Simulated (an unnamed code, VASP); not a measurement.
# Te2Mo (2H-MoTe2 3 layers, 2H (AA')) in two plane-wave programs, part 2 of 2

Aim: how closely do two programs agree when they are given the same cell, functional and k mesh? Of the first pair: The structure shown is the start of the unnamed-code relaxation below; VASP solves that cell, so the two are compared at the walk's first step.

VASP 6.6.1 and the unnamed code.

So far: The structure; the unnamed code: relaxation, PBE with D4.

## 3. VASP: single point, PBE with D4, start cell, pair 1

Level of this step: PBE with D4, no spin polarisation; plane waves and PAW (Te, Mo_sv) (VASP).

The same cell, functional, mesh and smearing now go to VASP, with its own data sets.

Lines of VASP's logs that name or quote its potential files are left out.

The input, INCAR:

```
SYSTEM = Te2Mo
PREC = Accurate
ENCUT = 400
EDIFF = 1E-06
NELM = 120
ISMEAR = -1
SIGMA = 0.05
LREAL = .FALSE.
ALGO = Normal
GGA = PE
IVDW = 13
NBANDS = 48
LASPH = .TRUE.
LORBIT = 11
LWAVE = .FALSE.
LCHARG = .FALSE.
ISIF = 2
LDIPOL = .TRUE.
IDIPOL = 3
DIPOL = 0.5 0.5 0.301
LVHAR = .TRUE.
GGA_COMPAT = .FALSE.
EFERMI = MIDGAP
NELMDL = -8
KPAR = 2
```

The input, POSCAR:

```
Te2Mo
1.0
    3.5500000000      0.0000000000      0.0000000000
   -1.7750000000      3.0743900000      0.0000000000
    0.0000000000      0.0000000000     59.6446160000
Te Mo
6 3
Direct
    0.3333332791      0.6666665582      0.1508937538
    0.3333332791      0.6666665582      0.2141702614
    0.0000000000      0.0000000000      0.2694979711
    0.0000000000      0.0000000000      0.3327744620
    0.3333332791      0.6666665582      0.3881021717
    0.3333332791      0.6666665582      0.4513786793
    0.0000000000      0.0000000000      0.1825319992
    0.3333332791      0.6666665582      0.3011362166
    0.0000000000      0.0000000000      0.4197404339
```

The input, KPOINTS:

```
Automatic mesh
0
Gamma
12 12 1
0 0 0
```

Potentials, in the order of the species: Te and Mo_sv (PBE family, release 64).

Launch:

```
$ mpirun -np 2 vasp_std
```

Numbers of over 12 decimals in the logs are rounded to 6 here.

Output:

```text
[banner, memory and clock lines left out]
running    2 mpi-ranks, on    1 nodes
 distrk:  each k-point on    1 cores,    2 groups
 distr:  one band on    1 cores,    1 groups

 POSCAR found type information on POSCAR TeMo
 POSCAR found :  2 types and       9 ions
 LDA part: xc-table for (Slater+PW92), standard interpolation
|                                                                             |
|           W    W    AA    RRRRR   N    N  II  N    N   GGGG   !!!           |
|           W    W   A  A   R    R  NN   N  II  NN   N  G    G  !!!           |
|           W    W  A    A  R    R  N N  N  II  N N  N  G       !!!           |
|           W WW W  AAAAAA  RRRRR   N  N N  II  N  N N  G  GGG   !            |
|           WW  WW  A    A  R   R   N   NN  II  N   NN  G    G                |
|           W    W  A    A  R    R  N    N  II  N    N   GGGG   !!!           |
|                                                                             |
|     One of the lattice vectors is very long (>50 A), but AMIN is rather     |
|     large. This can spoil convergence since charge sloshing might occur     |
|     along the long lattice vector. If problems with convergence are         |
|     observed, try to decrease AMIN to a smaller value (e.g. 0.01).          |
|     Note: This warning only applies if the self-consistency cycle is        |
|     used.                                                                   |
|                                                                             |

 POSCAR, INCAR and KPOINTS ok, starting setup
 FFT: planning ... GRIDC
 FFT: planning ... GRID_SOFT
 FFT: planning ... GRID
 WAVECAR not read
 entering main loop
       N       E                     dE             d eps       ncg     rms          rms(c)
DAV:   1     0.489438901596E+03    0.48944E+03   -0.33401E+04  2432   0.103E+03
DAV:   2    -0.116083671930E+02   -0.50105E+03   -0.48863E+03  2336   0.249E+02
DAV:   3    -0.540593448841E+02   -0.42451E+02   -0.41616E+02  2296   0.620E+01
DAV:   4    -0.559469146552E+02   -0.18876E+01   -0.18619E+01  2720   0.123E+01
DAV:   5    -0.559937485643E+02   -0.46834E-01   -0.46479E-01  2568   0.203E+00
DAV:   6    -0.559951150216E+02   -0.13665E-02   -0.13620E-02  2768   0.321E-01
DAV:   7    -0.559951468190E+02   -0.31797E-04   -0.31773E-04  2576   0.503E-02
DAV:   8    -0.559951478358E+02   -0.10169E-05   -0.10156E-05  2296   0.826E-03    0.234E+01
DAV:   9    -0.549368336604E+02    0.10583E+01   -0.14816E+01  2040   0.160E+01    0.110E+01
DAV:  10    -0.550116947665E+02   -0.74861E-01   -0.15469E+01  2024   0.151E+01    0.889E+00
DAV:  11    -0.538472347269E+02    0.11645E+01   -0.34798E+00  2080   0.719E+00    0.407E+00
DAV:  12    -0.538576107416E+02   -0.10376E-01   -0.93921E-01  2328   0.355E+00    0.198E+00
DAV:  13    -0.538162742516E+02    0.41336E-01   -0.16995E-01  2096   0.176E+00    0.546E-01
DAV:  14    -0.538167935413E+02   -0.51929E-03   -0.12685E-02  2544   0.429E-01    0.397E-01
[...]
DAV:  23    -0.538163566532E+02   -0.55935E-04   -0.27747E-06  1664   0.383E-03    0.896E-03
DAV:  24    -0.538163968016E+02   -0.40148E-04   -0.14646E-06  1472   0.306E-03    0.257E-03
DAV:  25    -0.538164197540E+02   -0.22952E-04   -0.74452E-07  1344   0.267E-03    0.240E-03
DAV:  26    -0.538164364970E+02   -0.16743E-04   -0.32311E-07  1264   0.165E-03    0.279E-03
DAV:  27    -0.538164425424E+02   -0.60453E-05   -0.11428E-07  1184   0.111E-03    0.178E-03
DAV:  28    -0.538164463168E+02   -0.37744E-05   -0.44219E-08  1072   0.896E-04    0.691E-04
DAV:  29    -0.538164483722E+02   -0.20554E-05   -0.33766E-08  1136   0.673E-04    0.288E-04
DAV:  30    -0.538164489997E+02   -0.62746E-06    0.74802E-10  1032   0.322E-04
   1 F= -.58332299E+02 E0= -.58332269E+02  d E =-.601027E-04
```

Hardware: 2 MPI ranks of Intel Xeon Platinum 8375C at 2.90GHz (Ice Lake), shared host.

Parts of OUTCAR (step 3):

```text
ion  position               nearest neighbor table
   1  0.333  0.667  0.151-   7 2.79   7 2.79   7 2.79
   2  0.333  0.667  0.214-   7 2.79   7 2.79   7 2.79
   3  0.000  0.000  0.269-   8 2.79   8 2.79   8 2.79
   4  0.000  0.000  0.333-   8 2.79   8 2.79   8 2.79
   5  0.333  0.667  0.388-   9 2.79   9 2.79   9 2.79
   6  0.333  0.667  0.451-   9 2.79   9 2.79   9 2.79
   7  0.000  0.000  0.183-   1 2.79   1 2.79   1 2.79   2 2.79   2 2.79   2 2.79
   8  0.333  0.667  0.301-   4 2.79   3 2.79   4 2.79   4 2.79   3 2.79   3 2.79
   9  0.000  0.000  0.420-   6 2.79   6 2.79   6 2.79   5 2.79   5 2.79   5 2.79

  LATTYP: Found a hexagonal cell.
 ALAT       =     3.5500000000
 C/A-ratio  =    16.8013002817

 Subroutine GETGRP returns: Found 12 space group operations
 (whereof  6 operations were pure point group operations)

The static configuration has the point symmetry C_3v.
 The point group associated with its full space group is D_3h.

 Found     19 irreducible k-points:

   k-points           NKPTS =     19   k-points in BZ     NKDIM =     19   number of bands    NBANDS=     48

   dimension x,y,z NGX =    24 NGY =   24 NGZ =  392
   dimension x,y,z NGXF=    48 NGYF=   48 NGZF=  784

   ENCUT  =  400.0 eV  29.40 Ry    5.42 a.u.   5.79  5.79 97.27*2*pi/ulx,y,z

   NELECT =      78.0000    total number of electrons

 k-points in reciprocal lattice and weights: Automatic mesh
   0.00000000  0.00000000  0.00000000       0.007
   0.08333333  0.00000000  0.00000000       0.042
   0.16666667  0.00000000  0.00000000       0.042
   0.25000000  0.00000000  0.00000000       0.042
   0.33333333 -0.00000000  0.00000000       0.042
   0.41666667  0.00000000  0.00000000       0.042
   0.50000000  0.00000000  0.00000000       0.021
   0.08333333  0.08333333  0.00000000       0.042
   0.16666667  0.08333333  0.00000000       0.083
[...]
0.33333333  0.25000000  0.00000000       0.083
   0.33333333  0.33333333  0.00000000       0.014

 dipolmoment           0.000000      0.000000      0.000005 electrons x Angstroem

 average (electrostatic) potential at core
       1 -94.5334       2 -94.5547       3 -94.5614       4 -94.5614       5 -94.5547
       6 -94.5333       7 -81.8931       8 -81.8919       9 -81.8930

 E-fermi :   0.0962

 k-point     1 :       0.0000    0.0000    0.0000
  band No.  band energies     occupation
    ...
     35      -1.0541      2.00000
     36      -1.0422      2.00000
     37      -1.0422      2.00000
     38      -0.4565      1.99997
     39      -0.3549      1.99976
     40       2.5050      0.00000
     41       2.5050      0.00000
     42       2.5491      0.00000
     43       2.5491      0.00000
     44       2.6388      0.00000
    ...

 k-point     2 :       0.0833    0.0000    0.0000
  band No.  band energies     occupation
    ...
     35      -1.1175      2.00000
     36      -1.0299      2.00000
     37      -1.0246      2.00000
     38      -0.4175      1.99993
     39      -0.4170      1.99993
     40       2.1463      0.00000
     41       2.1676      0.00000
     42       2.2286      0.00000
     43       2.2444      0.00000
     44       2.3120      0.00000
    ...

 k-point     3 :       0.1667    0.0000    0.0000
  band No.  band energies     occupation
    ...
     35      -1.3206      2.00000
     36      -1.1075      2.00000
     37      -1.0737      2.00000
     38      -0.7055      2.00000
     39      -0.6673      2.00000
     40       1.3903      0.00000
     41       1.4708      0.00000
     42       1.5792      0.00000
     43       1.6796      0.00000
     44       1.7627      0.00000
    ...

  DFT-D4 for vdW energy calculation

  Edisp (eV):   -4.51585

  Total      -7.42596    -7.42596   -12.92172     0.00000    -0.00000    -0.00000
  in kB     -18.27699   -18.27698   -31.80331     0.00000    -0.00000    -0.00000
  external pressure =      -22.79 kB  Pullay stress =        0.00 kB

  energy-cutoff  :      400.00
  volume of cell :      650.97
      direct lattice vectors                 reciprocal lattice vectors
     3.550000000  0.000000000  0.000000000     0.281690141  0.162633888  0.000000000
    -1.775000000  3.074390000  0.000000000     0.000000000  0.325267777  0.000000000
     0.000000000  0.000000000 59.644616000     0.000000000  0.000000000  0.016765973

 POSITION                                       TOTAL-FORCE (eV/Angst)
 -----------------------------------------------------------------------------------
      0.00000      2.04959      9.00000        -0.000000      0.000000      1.090374
      0.00000      2.04959     12.77410         0.000000      0.000000     -1.014802
      0.00000      0.00000     16.07410        -0.000000      0.000000      1.023102
      0.00000      0.00000     19.84821        -0.000000      0.000000     -1.023102
      0.00000      2.04959     23.14820        -0.000000      0.000000      1.014802
      0.00000      2.04959     26.92231        -0.000000      0.000000     -1.090374
      0.00000      0.00000     10.88705        -0.000000      0.000000     -0.028221
      0.00000      2.04959     17.96115         0.000000     -0.000000      0.000000
      0.00000      0.00000     25.03526        -0.000000      0.000000      0.028221
 -----------------------------------------------------------------------------------
    total drift:                                0.000000      0.001015      0.000217

  FREE ENERGIE OF THE ION-ELECTRON SYSTEM (eV)
  ---------------------------------------------------
  free  energy   TOTEN  =       -58.3322989568 eV

  energy  without entropy=      -58.3322388540  energy(sigma->0) =      -58.33226891

 vacuum level on the upper side and lower side of the slab         4.421         4.421

 total charge
# of ion       s       p       d       tot
------------------------------------------
    1        1.385   1.949   0.052   3.386
    2        1.388   1.943   0.055   3.386
    3        1.388   1.942   0.055   3.385
    4        1.388   1.942   0.055   3.385
    5        1.388   1.943   0.055   3.386
    6        1.385   1.949   0.052   3.386
    7        2.238   6.126   3.891  12.256
    8        2.239   6.125   3.893  12.258
    9        2.238   6.126   3.891  12.256
--------------------------------------------------
tot         15.035  30.044  12.003  57.082

[... 3 further parts left out ...]
```

## 4. Side by side

Known differences besides the potentials themselves: the unnamed code cuts the interaction across the vacuum, VASP repeats the sheet with a dipole correction (LDIPOL); the data sets hold 138 valence electrons in the unnamed code (on its default PAW (the set named soft_2) files) and 78 in VASP; the cutoff is 420 eV in the unnamed code and 400 eV in VASP. Total energies have different zeros and are not compared.

Forces (eV/Å; atoms numbered as in POSCAR):

```tsv
atom	unnamed code x, y, z	VASP x, y, z
Te1	0.000, 0.000, 1.098	0.000, 0.000, 1.090
Te2	0.000, 0.000, -1.015	0.000, 0.000, -1.015
Te3	0.000, 0.000, 1.027	0.000, 0.000, 1.023
Te4	0.000, 0.000, -1.027	0.000, 0.000, -1.023
Te5	0.000, 0.000, 1.015	0.000, 0.000, 1.015
Te6	0.000, 0.000, -1.098	0.000, 0.000, -1.090
Mo7	0.000, 0.000, -0.024	0.000, 0.000, -0.028
Mo8	0.000, 0.000, 0.000	0.000, 0.000, 0.000
Mo9	0.000, 0.000, 0.024	0.000, 0.000, 0.028
```

The forces differ by 2.7 meV/Å r.m.s., which is 0.6 % of the r.m.s. force of 0.492 eV/Å (both taken over all components). Where the cell holds vacuum, a pressure given here is an average over it and none of the material.

## 5. The unnamed code: relaxation, PBE with D4

This run makes the geometry at which the two programs are then compared.

The structure compared here is the end of the unnamed-code relaxation.

This is the run of step 2 again, met here at its other cell.

## 6. VASP: single point, PBE with D4, relaxed cell, pair 2

The same cell, functional, mesh and smearing now go to VASP, with its own data sets.

INCAR is that of step 3.

The input, POSCAR:

```
Te2Mo
1.0
    3.5016601552      0.0000000000      0.0000000000
   -1.7508300776      3.0325266498      0.0000000000
    0.0000000000      0.0000000000     59.6446157854
Te Mo
6 3
Direct
    0.3333333333      0.6666666667      0.1556288184
    0.3333333333      0.6666666667      0.2165049003
    0.0000000000      0.0000000000      0.2706994471
    0.0000000000      0.0000000000      0.3315729864
    0.3333333333      0.6666666667      0.3857675332
    0.3333333333      0.6666666667      0.4466436150
    0.0000000000      0.0000000000      0.1860456373
    0.3333333333      0.6666666667      0.3011362167
    0.0000000000      0.0000000000      0.4162267962
```

KPOINTS is that of step 3.

Launch:

```
$ mpirun -np 2 vasp_std
```

Output:

```text
[banner, memory and clock lines left out]
running    2 mpi-ranks, on    1 nodes
[...]
LDA part: xc-table for (Slater+PW92), standard interpolation
 [... a notice as in an earlier step ...]

 POSCAR, INCAR and KPOINTS ok, starting setup
[...]
entering main loop
       N       E                     dE             d eps       ncg     rms          rms(c)
DAV:   1     0.514510533184E+03    0.51451E+03   -0.33611E+04  2416   0.103E+03
DAV:   2    -0.121595894387E+02   -0.52667E+03   -0.51448E+03  2384   0.255E+02
DAV:   3    -0.539752626585E+02   -0.41816E+02   -0.40991E+02  2280   0.634E+01
DAV:   4    -0.558043448160E+02   -0.18291E+01   -0.18080E+01  2744   0.123E+01
[...]
DAV:  29    -0.539238421616E+02   -0.38223E-05   -0.52569E-08  1120   0.983E-04    0.155E-03
DAV:  30    -0.539238461229E+02   -0.39613E-05   -0.10084E-07  1160   0.120E-03    0.725E-04
DAV:  31    -0.539238467641E+02   -0.64118E-06   -0.39977E-09  1016   0.458E-04
   1 F= -.58676986E+02 E0= -.58676962E+02  d E =-.477687E-04
```

Parts of OUTCAR (step 6):

```text
  Edisp (eV):   -4.75314

  Total      -0.28840    -0.28840    -0.19382     0.00000     0.00000     0.00000
  in kB      -0.72956    -0.72956    -0.49029     0.00000     0.00000     0.00000
  external pressure =       -0.65 kB  Pullay stress =        0.00 kB

 POSITION                                       TOTAL-FORCE (eV/Angst)
 -----------------------------------------------------------------------------------
     -0.00000      2.02168      9.28242        -0.000000      0.000000     -0.012573
     -0.00000      2.02168     12.91335         0.000000     -0.000000      0.003362
      0.00000      0.00000     16.14576         0.000000      0.000000     -0.007998
      0.00000      0.00000     19.77654         0.000000      0.000000      0.007998
     -0.00000      2.02168     23.00896         0.000000     -0.000000     -0.003362
     -0.00000      2.02168     26.63989        -0.000000      0.000000      0.012573
      0.00000      0.00000     11.09662        -0.000000     -0.000000     -0.003303
     -0.00000      2.02168     17.96115         0.000000      0.000000      0.000000
      0.00000      0.00000     24.82569        -0.000000      0.000000      0.003303
 -----------------------------------------------------------------------------------
    total drift:                                0.000001     -0.000000     -0.000016

  FREE ENERGIE OF THE ION-ELECTRON SYSTEM (eV)
  ---------------------------------------------------
  free  energy   TOTEN  =       -58.6769855826 eV

  energy  without entropy=      -58.6769378139  energy(sigma->0) =      -58.67696170

[... 1 part as in an earlier step ...]

[... 2 further parts left out ...]
[key lines of the parts left out:]
E-fermi :   0.2667
```

## 7. Differences

What differs besides the data sets and the points named for the pairs above, as far as they apply: the data sets hold 138 valence electrons in the unnamed code (on its default PAW (the set named soft_2) files) and 78 in VASP. Total energies have different zeros and are not compared.

The two programs side by side:

```tsv
quantity	unnamed code	VASP	difference
gap on the k mesh (eV)	0.788	0.783	+0.006
```

The largest component of a force difference here is 13 meV/Å. A gap on the mesh is an upper bound, since the band edges may lie between its points. Where the cell holds vacuum, a pressure given here is an average over it and none of the material.

## 8. What came out

```json
{
 "r.m.s. force difference (single point, PBE with D4, start cell, pair 1)": "0.55 % of the r.m.s. force",
 "difference in gap on the k mesh (single point, PBE with D4, relaxed cell, pair 2)": "0.0059 eV"
}
```

In words: The r.m.s. force difference is 0.55 % of the r.m.s. force (single point, PBE with D4, start cell, pair 1), within the 3 % picked in this series as the mark of a large difference. The data sets hold unlike numbers of valence electrons (138 in the unnamed code and 78 in VASP), so part of the differences may come from the potentials. Such differences can come from data sets, numerical settings and the points named under the comparisons, not from the functional's error against experiment.

[Lines on the potential files, build, host, timing and source positions are cut from VASP's logs without a mark.]

[Logs are printed without paths, hosts, clocks, repeated set-up lines and the standing remarks that a program may print on its own settings, such as how far it seeks lower states.]

[Hosts, paths, dates, database ids (printed as entryN), source tags and the programs' standing remarks are cut or masked in the printed files.]

[VASP runs that did not converge can be left out without a line of their own.]
